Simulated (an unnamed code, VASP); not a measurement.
# TaNiGe2TeP4Se (1T-NiSeTe under TaGe2P4, AB): VASP beside the unnamed code, part 2 of 2

Wanted: the spread between two codes on one cell, functional and k mesh. The cell is taken from a series of runs on this material, whose earlier steps may have relaxed, scaled, displaced or heated it; both programs get it as it stands.

VASP 6.6.1 and the unnamed code.

So far: The structure; the unnamed code: single point, PBE with D3(BJ).

**3. VASP: single point, PBE with D3(BJ)**

Level of this step: PBE with D3(BJ), no spin polarisation; plane waves and PAW (Te, Ni, Se, P, Ge_d, Ta_pv) (VASP).

The same cell, functional, mesh and smearing now go to VASP, with its own data sets.

Lines of VASP's logs that name or quote its potential files are left out.

Input file INCAR:

```
SYSTEM = TaNiGe2TeP4Se
PREC = Accurate
ENCUT = 520
EDIFF = 1E-06
NELM = 120
ISMEAR = -1
SIGMA = 0.05
LREAL = .FALSE.
ALGO = Normal
GGA = PE
IVDW = 12
NBANDS = 50
LASPH = .TRUE.
LORBIT = 11
LWAVE = .FALSE.
LCHARG = .FALSE.
ISIF = 2
LDIPOL = .TRUE.
IDIPOL = 3
DIPOL = 0.5 0.5 0.505
LVHAR = .TRUE.
GGA_COMPAT = .FALSE.
NELMDL = -8
KPAR = 2
```

Input file POSCAR:

```
TaNiGe2TeP4Se
1.0
    3.5849027744      0.0000000000      0.0000000000
   -1.7924513872      3.1046168727      0.0000000000
    0.0000000000      0.0000000000     33.3832155913
Te Ni Se P Ge Ta
1 1 1 4 2 1
Direct
    0.6666666667      0.3333333333      0.2695965574
    0.0000000000      1.0000000000      0.3131196131
    0.3333333334      0.6666666666      0.3492650524
    0.3333333334      0.6666666666      0.4410110311
    0.6666666667      0.3333333333      0.5433519089
    0.6666666667      0.3333333333      0.6285267167
    0.3333333334      0.6666666666      0.7304034426
    0.6666666667      0.3333333333      0.4734592302
    0.6666666667      0.3333333333      0.6982811931
    0.3333333334      0.6666666666      0.5855424039
```

Input file KPOINTS:

```
Automatic mesh
0
Gamma
18 18 1
0 0 0
```

Potentials, in the order of the species: Te, Ni, Se, P, Ge_d and Ta_pv (PBE family, release 64).

Command:

```console
$ mpirun -np 2 vasp_std
```

Numbers of over 12 decimals in the logs are rounded to 6 here.

The program printed:

```text
[banner, memory and clock lines left out]
running    2 mpi-ranks, on    1 nodes
 distrk:  each k-point on    1 cores,    2 groups
 distr:  one band on    1 cores,    1 groups

 POSCAR found type information on POSCAR TeNiSeP GeTa
 POSCAR found :  6 types and      10 ions
 LDA part: xc-table for (Slater+PW92), standard interpolation
 POSCAR, INCAR and KPOINTS ok, starting setup
 FFT: planning ... GRIDC
 FFT: planning ... GRID_SOFT
 FFT: planning ... GRID
 WAVECAR not read
 entering main loop
       N       E                     dE             d eps       ncg     rms          rms(c)
DAV:   1     0.787458230394E+03    0.78746E+03   -0.35952E+04  4824   0.204E+03
DAV:   2     0.582542185405E+02   -0.72920E+03   -0.70384E+03  4210   0.573E+02
DAV:   3    -0.528575892924E+02   -0.11111E+03   -0.10797E+03  4856   0.169E+02
DAV:   4    -0.601453116585E+02   -0.72877E+01   -0.71899E+01  4448   0.500E+01
DAV:   5    -0.605075885055E+02   -0.36228E+00   -0.36149E+00  5712   0.102E+01
DAV:   6    -0.605151328816E+02   -0.75444E-02   -0.75405E-02  5256   0.127E+00
DAV:   7    -0.605154260893E+02   -0.29321E-03   -0.29314E-03  5776   0.238E-01
DAV:   8    -0.605154380149E+02   -0.11926E-04   -0.11925E-04  5312   0.435E-02    0.260E+01
DAV:   9    -0.143045961415E+03   -0.82531E+02   -0.43872E+02  6344   0.140E+02    0.103E+02
DAV:  10    -0.714111155814E+02    0.71635E+02   -0.28232E+02  5040   0.391E+01    0.423E+01
DAV:  11    -0.619298002354E+02    0.94813E+01   -0.41032E+01  4482   0.451E+01    0.227E+01
DAV:  12    -0.143151744259E+03   -0.81222E+02   -0.55299E+02  5576   0.105E+02    0.690E+01
DAV:  13    -0.507489974111E+02    0.92403E+02   -0.63833E+02  5462   0.544E+01    0.152E+01
DAV:  14    -0.590710740336E+02   -0.83221E+01   -0.74103E+01  4428   0.251E+01    0.906E+00
[...]
DAV:  36    -0.563393814732E+02   -0.48930E-05   -0.93210E-05  4606   0.583E-02    0.671E-02
DAV:  37    -0.563394245673E+02   -0.43094E-04   -0.24283E-05  3812   0.236E-02    0.661E-02
DAV:  38    -0.563394411144E+02   -0.16547E-04   -0.62745E-06  4108   0.103E-02    0.630E-02
DAV:  39    -0.563394536196E+02   -0.12505E-04   -0.60594E-06  3764   0.114E-02    0.594E-02
DAV:  40    -0.563394625219E+02   -0.89023E-05   -0.21980E-06  3338   0.788E-03    0.515E-02
DAV:  41    -0.563394772418E+02   -0.14720E-04   -0.87444E-06  4082   0.137E-02    0.320E-02
DAV:  42    -0.563394786043E+02   -0.13624E-05   -0.45487E-06  3906   0.983E-03    0.220E-02
DAV:  43    -0.563394786087E+02   -0.44201E-08   -0.23755E-06  3700   0.587E-03
   1 F= -.59859227E+02 E0= -.59840535E+02  d E =-.373834E-01
```

Parts of OUTCAR (step 3):

```text
ion  position               nearest neighbor table
   1  0.667  0.333  0.270-   2 2.53   2 2.53   2 2.53
   2  0.000  0.000  0.313-   3 2.40   3 2.40   3 2.40   1 2.53   1 2.53   1 2.53
   3  0.333  0.667  0.349-   2 2.40   2 2.40   2 2.40
   4  0.333  0.667  0.441-   8 2.34   8 2.34   8 2.34
   5  0.667  0.333  0.543-   8 2.33  10 2.50  10 2.50  10 2.50   6 2.84
   6  0.667  0.333  0.629-   9 2.33  10 2.52  10 2.52  10 2.52   5 2.84
   7  0.333  0.667  0.730-   9 2.33   9 2.33   9 2.33
   8  0.667  0.333  0.473-   5 2.33   4 2.34   4 2.34   4 2.34
   9  0.667  0.333  0.698-   6 2.33   7 2.33   7 2.33   7 2.33
  10  0.333  0.667  0.586-   5 2.50   5 2.50   5 2.50   6 2.52   6 2.52   6 2.52

  LATTYP: Found a hexagonal cell.
 ALAT       =     3.5849027744
 C/A-ratio  =     9.3121676353

 Subroutine GETGRP returns: Found  6 space group operations
 (whereof  6 operations were pure point group operations)

The static configuration has the point symmetry C_3v.

 Found     37 irreducible k-points:

   k-points           NKPTS =     37   k-points in BZ     NKDIM =     37   number of bands    NBANDS=     50

   dimension x,y,z NGX =    28 NGY =   28 NGZ =  250
   dimension x,y,z NGXF=    56 NGYF=   56 NGZF=  500

   ENCUT  =  520.0 eV  38.22 Ry    6.18 a.u.   6.67  6.67 62.07*2*pi/ulx,y,z

   NELECT =      81.0000    total number of electrons

 k-points in reciprocal lattice and weights: Automatic mesh
   0.00000000  0.00000000  0.00000000       0.003
   0.05555556  0.00000000  0.00000000       0.019
   0.11111111  0.00000000  0.00000000       0.019
   0.16666667  0.00000000  0.00000000       0.019
   0.22222222 -0.00000000  0.00000000       0.019
   0.27777778  0.00000000  0.00000000       0.019
   0.33333333  0.00000000  0.00000000       0.019
   0.38888889 -0.00000000  0.00000000       0.019
   0.44444444 -0.00000000  0.00000000       0.019
[...]
0.33333333  0.27777778  0.00000000       0.037
   0.33333333  0.33333333  0.00000000       0.006

 dipolmoment           0.000000      0.000000      0.073710 electrons x Angstroem

 average (electrostatic) potential at core
       1 -94.0772       2 -91.1050       3 -57.9203       4 -87.8930       5 -87.1457
       6 -86.9822       7 -87.2830       8 -78.6262       9 -78.1757      10 -41.6347

 E-fermi :   0.9398

 k-point     1 :       0.0000    0.0000    0.0000
  band No.  band energies     occupation
    ...
     34       0.1681      2.00000
     35       0.1681      2.00000
     36       0.5317      1.99943
     37       0.5317      1.99943
     38       0.7244      1.97341
     39       1.1836      0.01513
     40       1.1836      0.01513
     41       1.6344      0.00000
     42       2.8228      0.00000
     43       2.8228      0.00000
    ...

 k-point     2 :       0.0556    0.0000    0.0000
  band No.  band energies     occupation
    ...
     35       0.0938      2.00000
     36       0.3195      1.99999
     37       0.4573      1.99987
     38       0.7380      1.96525
     39       0.9934      0.50996
     40       1.1206      0.05238
     41       1.6445      0.00000
     42       2.5642      0.00000
     43       2.7857      0.00000
     44       3.2816      0.00000
    ...

 k-point     3 :       0.1111    0.0000    0.0000
  band No.  band energies     occupation
    ...
     36       0.1019      2.00000
     37       0.2652      2.00000
     38       0.4128      1.99995
     39       0.8530      1.70040
     40       0.9399      0.99919
     41       1.5840      0.00001
     42       1.9883      0.00000
     43       2.6944      0.00000
     44       3.3484      0.00000
     45       3.6569      0.00000
    ...

 Edisp (eV)   -3.51975

  Total      -0.12496    -0.12496    -0.18519     0.00000    -0.00000     0.00000
  in kB      -0.53883    -0.53883    -0.79856     0.00000    -0.00000     0.00000
  external pressure =       -0.63 kB  Pullay stress =        0.00 kB

  energy-cutoff  :      520.00
  volume of cell :      371.55
      direct lattice vectors                 reciprocal lattice vectors
     3.584902774  0.000000000  0.000000000     0.278947593  0.161050468  0.000000000
    -1.792451387  3.104616873  0.000000000     0.000000000  0.322100936  0.000000000
     0.000000000  0.000000000 33.383215591     0.000000000  0.000000000  0.029955173

 POSITION                                       TOTAL-FORCE (eV/Angst)
 -----------------------------------------------------------------------------------
      1.79245      1.03487      9.00000         0.000000     -0.000000     -0.017893
      0.00000      0.00000     10.45294        -0.000000      0.000000      0.007917
      0.00000      2.06974     11.65959        -0.000000      0.000000      0.014604
      0.00000      2.06974     14.72237        -0.000000     -0.000000      0.019143
      1.79245      1.03487     18.13883         0.000000      0.000000     -0.020621
      1.79245      1.03487     20.98224        -0.000000     -0.000000      0.004626
      0.00000      2.06974     24.38322        -0.000000     -0.000000     -0.029863
      1.79245      1.03487     15.80559         0.000000     -0.000000     -0.007932
      1.79245      1.03487     23.31087         0.000000     -0.000000      0.021590
      0.00000      2.06974     19.54729        -0.000000      0.000000      0.008428
 -----------------------------------------------------------------------------------
    total drift:                                0.000001     -0.000000     -0.002866

  FREE ENERGIE OF THE ION-ELECTRON SYSTEM (eV)
  ---------------------------------------------------
  free  energy   TOTEN  =       -59.8592266314 eV

  energy  without entropy=      -59.8218432767  energy(sigma->0) =      -59.84053495

 vacuum level on the upper side and lower side of the slab         6.426         5.228

 total charge
# of ion       s       p       d       tot
------------------------------------------
    1        1.398   1.904   0.057   3.358
    2        0.457   0.567   8.373   9.396
    3        1.495   2.225   0.053   3.773
    4        1.083   1.412   0.000   2.494
    5        1.031   1.512   0.000   2.543
    6        1.027   1.511   0.000   2.538
    7        1.083   1.413   0.000   2.496
    8        1.119   1.236  10.084  12.439
    9        1.109   1.251  10.086  12.446
   10        0.300   6.189   2.361   8.851
--------------------------------------------------
tot         10.102  19.219  31.014  60.335

[... 3 further parts left out ...]
```

This run has no spin polarisation, so a moment on Ni, if there is one, isn't seen. Its electron count is odd, so without a moment it is a metal by construction.

**4. Side by side**

Known differences besides the potentials themselves: the data sets hold 111 valence electrons in the unnamed code (on its default PAW (the set named soft_2) files) and 81 in VASP; the cutoff is 420 eV in the unnamed code and 520 eV in VASP. Total energies have different zeros and are not compared.

The two programs side by side:

```
                                   quantity  unnamed  VASP  difference
 work function, lower of the two faces (eV)    4.29  4.29        0.00
work function, higher of the two faces (eV)    5.49  5.49       +0.01
```

VASP's last cycles still show a density residual of 2e-03, so its state may not be settled. Where the cell holds vacuum, a pressure given here is an average over it and none of the material.

**5. Outcome**

```
difference in work function, higher of the two faces (single point, PBE with D3(BJ)) : 0.0061 eV
```

**Reading.** The difference in work function, higher of the two faces is 0.0061 eV (single point, PBE with D3(BJ)). The data sets hold unlike numbers of valence electrons (111 in the unnamed code and 81 in VASP), so part of the differences may come from the potentials. How closely two codes agree says nothing of how well the functional describes the real material.

[Lines on the potential files, build, host, timing and source positions are cut from VASP's logs without a mark.]

[Logs are printed without paths, hosts, clocks, repeated set-up lines and the standing remarks that a program may print on its own settings, such as how far it seeks lower states.]

[Hosts, paths, dates, database ids (printed as entryN), source tags and the programs' standing remarks are cut or masked in the printed files.]

[VASP runs that did not converge can be left out without a line of their own.]
